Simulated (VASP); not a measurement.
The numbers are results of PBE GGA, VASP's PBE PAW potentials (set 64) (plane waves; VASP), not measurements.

The input files of a VASP run:

**KPOINTS**
```
Automatic mesh
0
Gamma
14 14 8
0 0 0
```

### INCAR
```
! general
SYSTEM  = Ru
PREC    = Accurate
ENCUT   = 400
LREAL   = .FALSE.
LASPH   = .TRUE.

! electronic loop
EDIFF   = 1E-6
NELM    = 100
ALGO    = Normal
LMAXMIX = 4

! smearing
ISMEAR  = 1
SIGMA   = 0.1

! functional
GGA     = PE

! ions
ISIF    = 2

! output
LWAVE   = .FALSE.
LCHARG  = .FALSE.
```

POSCAR:
```
Ru
2.6660940
  0.4943119035  -0.8692848039   0.0000000000
  0.4943119035   0.8692848039   0.0000000000
  0.0000000000   0.0000000000   1.6058796126
Ru
2
Direct
  0.3333330000   0.6666670000   0.2500000000
  0.6964450000   0.3631110000   0.7500000000
```

POTCAR, in this order: Ru_pv (PBE.64 set). Program: vasp_std.

The run wrote:

File OUTCAR:
```
 ion  position               nearest neighbor table
   1  0.333  0.667  0.250-   2 2.59   2 2.59   2 2.64   2 2.64   2 2.67   2 2.67
   2  0.696  0.363  0.750-   1 2.59   1 2.59   1 2.64   1 2.64   1 2.67   1 2.67
  LATTYP: Found a base centered orthorhombic cell.
 ALAT       =     2.6357640000
 B/A-ratio  =     1.7585755022
 C/A-ratio  =     1.6243586300
 Subroutine PRICEL returns:
 Original cell was already a primitive cell.
 Subroutine GETGRP returns: Found  4 space group operations
The static configuration has the point symmetry C_1 .
 The point group associated with its full space group is C_2h.
The dynamic configuration has the point symmetry C_1 .
 Subroutine INISYM returns: Found  4 space group operations
 Subroutine IBZKPT returns following result:
 Found    500 irreducible k-points:

 Following reciprocal coordinates:
            Coordinates               Weight
  0.000000  0.000000  0.000000      1.000000
  0.071429 -0.000000  0.000000      2.000000
 -0.000000  0.071429  0.000000      2.000000
  0.142857  0.000000  0.000000      2.000000
  0.000000  0.142857  0.000000      2.000000
  0.214286 -0.000000  0.000000      2.000000
 -0.000000  0.214286  0.000000      2.000000
  0.285714  0.000000  0.000000      2.000000
  0.000000  0.285714  0.000000      2.000000
  0.357143 -0.000000  0.000000      2.000000
 -0.000000  0.357143  0.000000      2.000000
  0.428571 -0.000000  0.000000      2.000000
 -0.000000  0.428571  0.000000      2.000000
  0.500000  0.000000  0.000000      1.000000
  0.000000  0.500000  0.000000      1.000000
  0.071429  0.071429  0.000000      2.000000
  0.142857  0.071429  0.000000      2.000000
  0.071429  0.142857  0.000000      2.000000
  0.214286  0.071429  0.000000      2.000000
  0.071429  0.214286  0.000000      2.000000
  0.285714  0.071429  0.000000      2.000000
  0.071429  0.285714  0.000000      2.000000
  0.357143  0.071429  0.000000      2.000000
  0.071429  0.357143  0.000000      2.000000
  0.428571  0.071429  0.000000      2.000000
  0.071429  0.428571  0.000000      2.000000
  0.500000  0.071429  0.000000      2.000000
  0.071429  0.500000  0.000000      2.000000
 -0.428571  0.071429  0.000000      2.000000
  0.071429 -0.428571  0.000000      2.000000
 -0.357143  0.071429  0.000000      2.000000
  0.071429 -0.357143  0.000000      2.000000
 -0.285714  0.071429  0.000000      2.000000
  0.071429 -0.285714  0.000000      2.000000
 -0.214286  0.071429  0.000000      2.000000
  0.071429 -0.214286  0.000000      2.000000
 -0.142857  0.071429  0.000000      2.000000
  0.071429 -0.142857  0.000000      2.000000
 -0.071429  0.071429  0.000000      2.000000
  0.142857  0.142857  0.000000      2.000000
   k-points           NKPTS =    500   k-points in BZ     NKDIM =    500   number of bands    NBANDS=     18
   number of dos      NEDOS =    301   number of ions     NIONS =      2
   total plane-waves  NPLWV =   9072
   dimension x,y,z NGX =    18 NGY =   18 NGZ =   28
   dimension x,y,z NGXF=    36 NGYF=   36 NGZF=   56
   ions per type =               2
   PREC   = accura    normal or accurate (medium, high low for compatibility)
   ISTART =      0    job   : 0-new  1-cont  2-samecut
   ICHARG =      2    charge: 1-file 2-atom 10-const
   ISPIN  =      1    spin polarized calculation?
   LNONCOLLINEAR =      F non collinear calculations
   LSORBIT =      F    spin-orbit coupling
   INIWAV =      1    electr: 0-lowe 1-rand  2-diag
   ENCUT  =  400.0 eV  29.40 Ry    5.42 a.u.   4.35  4.35  6.98*2*pi/ulx,y,z
   NELM   =    100;   NELMIN=  2; NELMDL= -5     # of ELM steps
   EDIFF  = 0.1E-05   stopping-criterion for ELM
...
```

**OSZICAR**
```
       N       E                     dE             d eps       ncg     rms          rms(c)
DAV:   1     0.245546490638E+03    0.24555E+03   -0.15799E+04 18128   0.144E+03
DAV:   2    -0.140189952757E+02   -0.25957E+03   -0.25432E+03 19138   0.449E+02
DAV:   3    -0.195808670718E+02   -0.55619E+01   -0.54114E+01 18864   0.707E+01
DAV:   4    -0.196422788303E+02   -0.61412E-01   -0.61178E-01 22650   0.647E+00
DAV:   5    -0.196431606893E+02   -0.88186E-03   -0.88182E-03 19588   0.679E-01    0.194E+01
DAV:   6    -0.184531963089E+02    0.11900E+01   -0.30172E+00 18192   0.185E+01    0.567E+00
DAV:   7    -0.183564135552E+02    0.96783E-01   -0.29677E-01 18488   0.530E+00    0.125E+00
DAV:   8    -0.183475050879E+02    0.89085E-02   -0.81551E-03 18446   0.108E+00    0.766E-02
DAV:   9    -0.183476026938E+02   -0.97606E-04   -0.40792E-04 23990   0.202E-01    0.509E-02
DAV:  10    -0.183476087546E+02   -0.60608E-05   -0.17910E-05 18992   0.451E-02    0.146E-02
DAV:  11    -0.183476136881E+02   -0.49334E-05   -0.20647E-06 12914   0.164E-02    0.208E-03
DAV:  12    -0.183476133909E+02    0.29723E-06   -0.10399E-07  9260   0.276E-03
   1 F= -.18347613E+02 E0= -.18347505E+02  d E =-.326087E-03
```

### OUTCAR
```
------------------------ aborting loop because EDIFF is reached ----------------------------------------
  FORCE on cell =-STRESS in cart. coord.  units (eV):
  Direction    XX          YY          ZZ          XY          YZ          ZX
  --------------------------------------------------------------------------------------
  Total        4.0438007      2.8434202      1.6699071     -0.3125405      0.0000000      0.0000000
  in kB      247.7238465    174.1883519    102.2987652    -19.1462787      0.0000000      0.0000000
  external PRESSURE =     174.7369879 kB  Pullay stress =       0.0000000 kB
  volume of cell :       26.15
      direct lattice vectors                 reciprocal lattice vectors
     1.317882000 -2.317595000  0.000000000     0.379396638 -0.215740887  0.000000000
     1.317882000  2.317595000  0.000000000     0.379396638  0.215740887  0.000000000
     0.000000000  0.000000000  4.281426000     0.000000000  0.000000000  0.233567041
 POSITION                                       TOTAL-FORCE (eV/Angst)
 -----------------------------------------------------------------------------------
      1.31788      0.77253      1.07036         0.549175     -0.062556     -0.000000
      1.39637     -0.77253      3.21107        -0.549175      0.062556      0.000000
 -----------------------------------------------------------------------------------
    total drift:                               -0.000014     -0.000000     -0.000000
  FREE ENERGIE OF THE ION-ELECTRON SYSTEM (eV)
  ---------------------------------------------------
  free  energy   TOTEN  =       -18.3476133909 eV

  energy  without entropy=      -18.3472873039  energy(sigma->0) =      -18.34750470
```
(Selected blocks of OUTCAR.)

The compound is Ru in the hcp structure. The cell was not relaxed at this level, atoms are displaced from their ideal sites.
